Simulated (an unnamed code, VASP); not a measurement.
## WSeS (Janus WSSe monolayer): VASP beside the unnamed code

Aim: how closely do two programs agree when they are given the same cell, functional and k mesh?

Main program and level: unnamed code; plane waves, with VASP 6.6.1 beside it; band structure at PBE with D3(BJ), spin-orbit coupling.

**1. Starting point**

The cell holds 3 atoms: 1 W, 1 S and 1 Se. Cell: a = 3.215 Å, b = 3.215 Å, c = 22.000 Å, α = 90.0°, β = 90.0°, γ = 120.0°. Vacuum lies along c.

**2. The unnamed code: band structure, PBE with D3(BJ), spin-orbit coupling**

The unnamed code runs on its fully relativistic PAW (standard-fr) files.

The same path points are solved in both programs, so levels can be compared one by one.

input.yaml

```yaml
crystal:
  lattice:
    - [3.2152027298, 0.0, 0.0]
    - [-1.6076013649, 2.7844472423, 0.0]
    - [0.0, 0.0, 22.0]
  atoms:
    - { symbol: W, position: [0.3333333333, 0.6666666667, 0.4973215071] }
    - { symbol: S, position: [0.6666666667, 0.3333333333, 0.4272469068] }
    - { symbol: Se, position: [0.6666666667, 0.3333333333, 0.5754315861] }
hamiltonian:
  xc: pbe
  pseudopotentials: { kind: paw_fr }
  dispersion: d3bj
magnetization:
  noncollinear: true
  spin_orbit: true
kpoints:
  mp_grid: { grid: [12, 12, 1] }
  band_path:
    path:
      - [0.0, 0.0, 0.0]
      - [0.03846, 0.0, 0.0]
      - [0.07692, 0.0, 0.0]
      - [0.15385, 0.0, 0.0]
      - [0.19231, 0.0, 0.0]
      - [0.26923, 0.0, 0.0]
      - [0.30769, 0.0, 0.0]
      - [0.34615, 0.0, 0.0]
      - [0.42308, 0.0, 0.0]
      - [0.46154, 0.0, 0.0]
      - [0.5, 0.0, 0.0]
      - [0.48718, 0.02564, 0.0]
      - [0.47436, 0.05128, 0.0]
      - [0.44872, 0.10256, 0.0]
      - [0.4359, 0.12821, 0.0]
      - [0.41026, 0.17949, 0.0]
      - [0.39744, 0.20513, 0.0]
      - [0.37179, 0.25641, 0.0]
      - [0.35897, 0.28205, 0.0]
      - [0.34615, 0.30769, 0.0]
      - [0.33333, 0.33333, 0.0]
      - [0.30769, 0.30769, 0.0]
      - [0.25641, 0.25641, 0.0]
      - [0.23077, 0.23077, 0.0]
      - [0.20513, 0.20513, 0.0]
      - [0.17949, 0.17949, 0.0]
      - [0.15385, 0.15385, 0.0]
      - [0.12821, 0.12821, 0.0]
      - [0.07692, 0.07692, 0.0]
      - [0.05128, 0.05128, 0.0]
      - [0.0, 0.0, 0.0]
    npoints: 1
scf:
  occupations: { method: gaussian, width: 0.03 }
  n_extra_bands: 14
efield:
  axis: 3
  dipole_correction: true
  ramp_width: 0.04
output:
  forces: true
  eigenvalues: true
  write_density: true
  write_potential: true
  elf: true
  volumetric_format: npy
```

The run is started by

```bash
dft run input.yaml --threads 4 --pin off --max-ram 9216MiB --backend cpu --events-out ev --progress --plain --runs-dir out
```

Numbers of over 12 decimals in the logs are rounded to 6 here.

Output:

```text
scf.n_extra_bands = 14 over 36 filled bands (N_el = 36.0): the run solves 50 bands
Engine: dft, aarch64-unknown-linux-gnu
Pseudopotentials: kind: paw_fr
Pseudopotential: W, paw_fr, valence charge 14, recommended cutoff 420 eV (normal), W.paw#standard-fr
Pseudopotential: S, paw_fr, valence charge 6, recommended cutoff 420 eV (normal), S.paw#standard-fr
Pseudopotential: Se, paw_fr, valence charge 16, recommended cutoff 420 eV (normal), Se.paw#standard-fr
Functional definition: PBE
  parameter kappa = 0.804
  parameter beta = 0.066725
  exchange = pbe_x(kappa = kappa, mu = beta*pi^2/3)
  correlation = pbe_c(beta = beta)
non-collinear run that drives no moment, with spin-orbit: no starting moment large enough to seed its density (crystal.atoms[].spin), no starting occupations that ask for one, no magnetisation constraint and no magnetic field, so the semilocal B_xc is pinned to zero
Crystal: 3 atoms, lattice volume = 196.956 Å³
Basis set: ecut = 420 eV, 3925 PW (Γ), exchange–correlation on 48×48×300 points (8 copies of the dense FFT grid, shifted against one another)
Bands: 50, of which v1, the nominal top of the filled ones, is band 36 counted from 1 (35 counted from 0)
Symmetry: 6 space group operations + 6 with time reversal
Space group: P3m1 (ITA 156), of the structure as read, at distance tolerance 5.8e-5 Å
k-points: 19 of 144 (time reversal used)
Projection manifold: j_resolved (fully-relativistic pseudo-atomic orbitals)
Non-local potential: W, projectors of the file, l = 0: 3, l = 1: 4, l = 2: 4, l = 3: 2
Non-local potential: S, projectors of the file, l = 0: 2, l = 1: 4, l = 2: 4
Non-local potential: Se, projectors of the file, l = 0: 2, l = 1: 4, l = 2: 6, l = 3: 2
PAW form: soft (Blöchl's): semilocal exchange-correlation on the pseudo side does not see the compensation charge
PAW one-centre angular grid: W, 590 points (default); XC on 64 Gauss nodes
PAW one-centre angular grid: S, 110 points (default); XC on 64 Gauss nodes
PAW one-centre angular grid: Se, 590 points (default); XC on 96 Gauss nodes
Initial density: superposition of atomic densities (neutral atoms: chi_scale 0, normalization atom)
Initial wavefunctions: pseudopotential atomic-orbital guess
Functional: x = pbe(κ = 0.804, μ = 0.219515), c = pbe(β = 0.066725)
SCF iter   1: F=—  HF=-16784.113643 eV  |F-HF|=—  |Δ(HF+E_count)|=         —  Δρ=2.16e-2  dr2=1.44e0  dr2_m=0.00e0 (ungated)  ethr=3.10e-3  |M|=0.00e0 ∫|m|=0.00e0 μB  |m|>n=0.0e0 m-floor=0.0e0 τ_xc=0.0e0  β_m=0.30  p=0.000 e·Å  D=3.16e-7 V/Å  ΔV_dip=-0.00 eV  dr2_dipole=7.80e-2  V_vac-E_F(+/−)=5.66/5.66 eV  ⟨swp⟩=12.3  Hψ=5896  notcnv=0  defer=16
efield: sawtooth ramp at fractional position 0.9813 (placed from the atoms, in the widest stretch of the axis that holds none; the zero of the levels goes with the place), width 0.0400; the density the first Hamiltonian is built on has a dipole p = 0.000 e·Å; the dipole correction subtracts the counter field D = 3.16e-7 V/Å, which shifts the + side's vacuum level by -0.00 eV against the − side's; the planar-averaged density in the ramp window peaks in size at 8.5e-6 e/Å³
preconditioner: auto → none  [insulator: Δε(μ)=1.527 eV  Ē_g=10.494 eV  σ=0.030 eV  W_gap=1.00  n_scr=14 (ndim 8)  ℏωp=11.2 eV  f_vac=0.682  D(μ)=0.00/eV (n_scr^D=0)  ε∞_Penn≈2.1]
SCF iter   2: F=—  HF=-16783.973720 eV  |F-HF|=—  |Δ(HF+E_count)|=   1.40e-1  Δρ=1.51e-2  dr2=1.83e0  dr2_m=0.00e0 (ungated)  ethr=3.10e-3  |M|=0.00e0 ∫|m|=0.00e0 μB  |m|>n=0.0e0 m-floor=0.0e0 τ_xc=0.0e0  β_m=0.27  p=0.124 e·Å  D=1.14e-1 V/Å  ΔV_dip=-2.50 eV  dr2_dipole=4.13e-1  V_vac-E_F(+/−)=3.55/6.05 eV  ⟨swp⟩=3.0  Hψ=1614  notcnv=0  defer=128
SCF iter   3: F=—  HF=-16783.892802 eV  |F-HF|=—  |Δ(HF+E_count)|=   8.09e-2  Δρ=1.21e-2  dr2=1.19e0  dr2_m=0.00e0 (ungated)  ethr=3.10e-3  |M|=0.00e0 ∫|m|=0.00e0 μB  |m|>n=0.0e0 m-floor=0.0e0 τ_xc=0.0e0  β_m=0.22  p=-0.033 e·Å  D=-3.04e-2 V/Å  ΔV_dip=0.67 eV  dr2_dipole=2.61e-1  V_vac-E_F(+/−)=5.13/4.46 eV  ⟨swp⟩=3.5  Hψ=1350  notcnv=0  defer=128
SCF iter   4: F=—  HF=-16783.763654 eV  |F-HF|=—  |Δ(HF+E_count)|=   1.29e-1  Δρ=6.75e-3  dr2=1.40e-1  dr2_m=0.00e0 (ungated)  ethr=3.10e-3  |M|=0.00e0 ∫|m|=0.00e0 μB  |m|>n=0.0e0 m-floor=0.0e0 τ_xc=0.0e0  β_m=0.42  p=0.015 e·Å  D=1.39e-2 V/Å  ΔV_dip=-0.31 eV  dr2_dipole=2.52e-2  V_vac-E_F(+/−)=4.40/4.71 eV  ⟨swp⟩=2.1  Hψ=1240  notcnv=0  defer=124
SCF iter   5: F=—  HF=-16783.748909 eV  |F-HF|=—  |Δ(HF+E_count)|=   1.47e-2  Δρ=1.33e-3  dr2=3.59e-3  dr2_m=0.00e0 (ungated)  ethr=3.89e-4  |M|=0.00e0 ∫|m|=0.00e0 μB  |m|>n=0.0e0 m-floor=0.0e0 τ_xc=0.0e0  β_m=0.37  p=0.039 e·Å  D=3.61e-2 V/Å  ΔV_dip=-0.79 eV  dr2_dipole=9.25e-5  V_vac-E_F(+/−)=4.05/4.84 eV  ⟨swp⟩=2.4  Hψ=1252  notcnv=0  defer=126
SCF iter   6: F=—  HF=-16783.748419 eV  |F-HF|=—  |Δ(HF+E_count)|=   4.89e-4  Δρ=4.65e-4  dr2=6.69e-4  dr2_m=0.00e0 (ungated)  ethr=9.99e-6  |M|=0.00e0 ∫|m|=0.00e0 μB  |m|>n=0.0e0 m-floor=0.0e0 τ_xc=0.0e0  β_m=0.44  p=0.039 e·Å  D=3.60e-2 V/Å  ΔV_dip=-0.79 eV  dr2_dipole=5.19e-6  V_vac-E_F(+/−)=4.06/4.85 eV  ⟨swp⟩=2.0  Hψ=1322  notcnv=0  defer=126
SCF iter   7: F=—  HF=-16783.748426 eV  |F-HF|=—  |Δ(HF+E_count)|=   6.76e-6  Δρ=3.31e-4  dr2=6.41e-4  dr2_m=0.00e0 (ungated)  ethr=1.86e-6  |M|=0.00e0 ∫|m|=0.00e0 μB  |m|>n=0.0e0 m-floor=0.0e0 τ_xc=0.0e0  β_m=0.36  p=0.037 e·Å  D=3.39e-2 V/Å  ΔV_dip=-0.75 eV  dr2_dipole=3.84e-6  V_vac-E_F(+/−)=4.05/4.79 eV  ⟨swp⟩=2.4  Hψ=1210  notcnv=0  defer=126
SCF iter   8: F=—  HF=-16783.748337 eV  |F-HF|=—  |Δ(HF+E_count)|=   8.87e-5  Δρ=1.12e-4  dr2=1.51e-5  dr2_m=0.00e0 (ungated)  ethr=1.78e-6  |M|=0.00e0 ∫|m|=0.00e0 μB  |m|>n=0.0e0 m-floor=0.0e0 τ_xc=0.0e0  β_m=0.49  p=0.037 e·Å  D=3.42e-2 V/Å  ΔV_dip=-0.75 eV  dr2_dipole=1.87e-7  V_vac-E_F(+/−)=4.06/4.81 eV  ⟨swp⟩=2.0  Hψ=972  notcnv=0  defer=126
SCF iter   9: F=—  HF=-16783.748290 eV  |F-HF|=—  |Δ(HF+E_count)|=   4.78e-5  Δρ=3.06e-5  dr2=1.76e-6  dr2_m=0.00e0 (ungated)  ethr=4.20e-8  |M|=0.00e0 ∫|m|=0.00e0 μB  |m|>n=0.0e0 m-floor=0.0e0 τ_xc=0.0e0  β_m=0.65  p=0.037 e·Å  D=3.39e-2 V/Å  ΔV_dip=-0.75 eV  dr2_dipole=8.60e-8  V_vac-E_F(+/−)=4.06/4.80 eV  ⟨swp⟩=2.5  Hψ=1632  notcnv=0  defer=126
SCF iter  10: F=—  HF=-16783.748290 eV  |F-HF|=—  |Δ(HF+E_count)|=   1.76e-7  Δρ=8.43e-6  dr2=3.72e-7  dr2_m=0.00e0 (ungated)  ethr=4.90e-9  |M|=0.00e0 ∫|m|=0.00e0 μB  |m|>n=0.0e0 m-floor=0.0e0 τ_xc=0.0e0  β_m=0.59  p=0.037 e·Å  D=3.40e-2 V/Å  ΔV_dip=-0.75 eV  dr2_dipole=3.09e-10  V_vac-E_F(+/−)=4.06/4.80 eV  ⟨swp⟩=2.8  Hψ=1641  notcnv=0  defer=126
SCF iter  11: F=-16783.748290 eV  HF=-16783.748290 eV  |F-HF|=6.37e-8  |Δ(HF+E_count)|=   5.59e-8  Δρ=3.05e-6  dr2=6.50e-8  dr2_m=0.00e0 (ungated)  ethr=2.78e-10  |M|=0.00e0 ∫|m|=0.00e0 μB  |m|>n=0.0e0 m-floor=0.0e0 τ_xc=0.0e0  p=0.037 e·Å  D=3.40e-2 V/Å  ΔV_dip=-0.75 eV  dr2_dipole=6.52e-9  V_vac-E_F(+/−)=4.06/4.80 eV  ⟨swp⟩=25.4  Hψ=8778  notcnv=0
SCF 1 converged in 11 iterations: F = -16783.748290 eV  dr2 = 6.50e-8
  greatest PAW one-centre occupation: 1.000 electrons in one spin orbital (limit 2), on the W atom at site 0 (counted from 0), in its partial waves of l = 0
NSCF: frozen V_eff on 31 k-points
efield: sawtooth ramp at fractional position 0.9813 (kept from the solve that this one continues, or follows in the run), width 0.0400; the density the first Hamiltonian is built on has a dipole p = 0.037 e·Å; the dipole correction subtracts the counter field D = 3.40e-2 V/Å, which shifts the + side's vacuum level by -0.75 eV against the − side's; the planar-averaged density in the ramp window peaks in size at 8.4e-6 e/Å³
SCF converged after 11 iterations
Magnetization: |M| = 0.0000 μB,  M = (+0.0000, +0.0000, +0.0000) μB
Absolute magnetization: 0.0000 μB (∫|m|)
  site 0: m = (+0.0000, +0.0000, +0.0000) μB, |m| = 0.0000 μB  (R = 1.00 Å)
  site 1: m = (+0.0000, +0.0000, +0.0000) μB, |m| = 0.0000 μB  (R = 1.00 Å)
  site 2: m = (+0.0000, +0.0000, +0.0000) μB, |m| = 0.0000 μB  (R = 1.04 Å)
Free energy (F): -16783.748290 eV
Harris-Foulkes:  -16783.748290 eV  (|F-HF|=6.37e-8)
Internal energy: -16783.748290 eV  (E = F + TS)
E sigma→0 (E₀):  -16783.748290 eV
Fermi energy:    0.573129 eV
Dipole field:    D = 0.033867 V/Å  (p = 0.036863 e·Å, saw-weighted, corrected)
Work function:   Φ+ = 4.0566 eV   Φ− = 4.8017 eV
Levels:          The Fermi level and band energies are counted from a zero that moves with the ramp; work functions are not
--- Per-component energies (eV) ---
  E_band       = -964.494072
  E_kinetic    = 678.093264
  E_local      = -33557.733488  (includes V_loc(G=0)·N_el)
  E_nonlocal   = -571.025310
  E_hartree    = 16411.383681
  E_xc         = -469.089603
  E_vxc        = -425.835323  (∫ρ·V_xc dr)
  E_paw        = -11095.330232  (= ΣΔE_a)
  E_vpaw       = 89.743134  (= ΣTr[D̂ρ^β])
  E_aug_tail   = -0.000665  (compensation charges beyond the density's cutoff)
  E_efield     = 0.000624  (sawtooth field / dipole correction)
  E_vefield    = -0.508891  (∫n·V_field dr)
  E_ewald      = 11820.929808
  E_disp       = -0.976369  (pairwise vdW)
  E_smearing   = -0.000000  (= −TS)
  E_closure    = 0.000000  (closes the sum)
  Σ components = -16783.748290   (vs F -16783.748290, Δ=0.00e0)
--- Forces (eV/Å), atoms counted from 1 ---
  atom   1  W      0.00000000     0.00000000     0.01138783
  atom   2  S      0.00000000    -0.00000000    -0.05837436
  atom   3  Se     0.00000000     0.00000000     0.04701125
  max |Σ_I F_I| component: 2.47e-5 eV/Å
--- Band table (eV; the first three rows and the last of 19) ---
  k-point 0: bands = [... 32 lower, -1.4595, -1.4595, -0.4989, -0.4989, 2.5228, 2.5228, 2.6152, 2.6152, ... 10 higher]
  k-point 1: bands = [... 32 lower, -1.5676, -1.5251, -0.5655, -0.5181, 2.3229, 2.3468, 2.5006, 2.5188, ... 10 higher]
  k-point 2: bands = [... 32 lower, -1.7825, -1.7322, -0.7856, -0.7447, 1.7432, 1.8568, 2.2943, 2.4066, ... 10 higher]
  k-point 18: bands = [... 32 lower, -2.8135, -2.7430, -0.5915, -0.1594, 1.4045, 1.4421, 2.6829, 2.6990, ... 10 higher]
```

Wall time 31 s (4 threads of Arm Neoverse V1, shared host); peak memory 1.2 GiB.

(Part 1 of 2 ends here.)

[Lines on the potential files, build, host, timing and source positions are cut from VASP's logs without a mark.]

[Logs are printed without paths, hosts, clocks, repeated set-up lines and the standing remarks that a program may print on its own settings, such as how far it seeks lower states.]

[Hosts, paths, dates, database ids (printed as entryN), source tags and the programs' standing remarks are cut or masked in the printed files.]
